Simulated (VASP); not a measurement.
Method: PBE GGA, VASP's PBE PAW potentials (set 64) (plane waves; VASP 6.6.1).

VASP ran on this input.

### INCAR
```
ALGO = Normal
DIPOL = 0.5 0.5 0.5
EDIFF = 1E-6
ENCUT = 400
GGA = PE
IDIPOL = 3
ISMEAR = 1
LASPH = .TRUE.
LCHARG = .FALSE.
LDIPOL = .TRUE.
LMAXMIX = 4
LORBIT = 11
LREAL = .FALSE.
LVHAR = .TRUE.
LWAVE = .FALSE.
NELM = 100
NELMIN = 4
PREC = Normal
SIGMA = 0.1
SYSTEM = Ag(100) slab
```

POSCAR:
```
Ag(100) slab
1
    2.9327064093     0.0000000000     0.0000000000
    0.0000000000     2.9327064093     0.0000000000
    0.0000000000     0.0000000000    27.6531988308
Ag
6
Direct
  0.0000000000   0.5000000000   0.3134490425
  0.5000000000   1.0000000000   0.3865825800
  0.0000000000   0.5000000000   0.4620946981
  0.5000000000   1.0000000000   0.5379053019
  1.0000000000   0.5000000000   0.6134174200
  0.5000000000   1.0000000000   0.6865509575
```

### KPOINTS
```
Automatic mesh
0
gamma
 9 9 1
0 0 0
```

POTCAR, in this order: Ag (PBE.64 set). Program: vasp_std. Read from the step before: WAVECAR.

Predict the energy per atom (σ→0), band gap (on the k-mesh).

| Property | Value |
|---|---|
| energy per atom (σ→0) | -2.579 eV/atom |
| band gap (on the k-mesh) | none (metal, semimetal or under 0.01 eV) |

OSZICAR:
```
       N       E                     dE             d eps       ncg     rms          rms(c)
DAV:   1    -0.154752836296E+02   -0.15475E+02   -0.27900E-05  1221   0.788E-02    0.840E-03
DAV:   2    -0.154752794041E+02    0.42255E-05   -0.36945E-05  1263   0.971E-02    0.416E-03
DAV:   3    -0.154752787840E+02    0.62012E-06   -0.29437E-06   784   0.250E-02    0.130E-03
DAV:   4    -0.154752787712E+02    0.12822E-07   -0.28925E-07   697   0.284E-03
   1 F= -.15475279E+02 E0= -.15475241E+02  d E =-.111981E-03
```

The cell is a thin slab with vacuum, built from Ag (fcc): (100) face.
